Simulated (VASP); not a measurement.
A convergence study with VASP on TlCl (CsCl type): one setting is varied, all else stays as given below, so the limit is that of these other settings. The cell's lengths are 1 % over those of the tabulated start and one atom is moved, so it is off equilibrium.

```yaml
crystal:
  lattice:
    - [3.87840, 0.00000, 0.00000]
    - [0.00000, 3.87840, 0.00000]
    - [0.00000, 0.00000, 3.87840]
  atoms:
    - { symbol: Tl, position: [0.00000, 0.00000, 0.00000] }
    - { symbol: Cl, position: [0.51562, 0.50000, 0.50000] }
```

Level of theory: PBE GGA, VASP's PBE PAW potentials (set 64) (plane waves; VASP). The tightest run used: 1000 eV cut-off, 8×8×8 Γ-centred mesh, Gaussian smearing of 0.050 eV, potentials Tl_d Cl.

Gaps are read on the run's mesh, which can miss a band edge.

```
setting      E (eV/atom)  pressure (GPa)  gap on the mesh (eV)  plane waves
-----------  -----------  --------------  --------------------  -----------
ENCUT = 150      -2.3881         -103.53                 2.163          280
ENCUT = 200      -2.9655          -15.41                 2.149          389
ENCUT = 250      -3.0066           -1.18                 2.163          552
ENCUT = 300      -3.0081           -0.08                 2.166          739
ENCUT = 350      -3.0065            0.08                 2.166          912
```

**Question.** These are the cheaper rows. Estimate the results at ENCUT = 1000, and how far the last row shown lies from them.

**Answer.** 
```csv
quantity,tightest run,last row shown is off by
E (eV/atom),-3.0072,0.0007
pressure (GPa),0.40,-0.31
gap on the mesh (eV),2.167,-0.001
```

Left out are rungs that failed or repeat a setting and relaxations that didn't move; long series are thinned to 24 rows.

The compound is TlCl in the CsCl type structure. The cell was not relaxed at this level, it is distorted from the ideal structure.
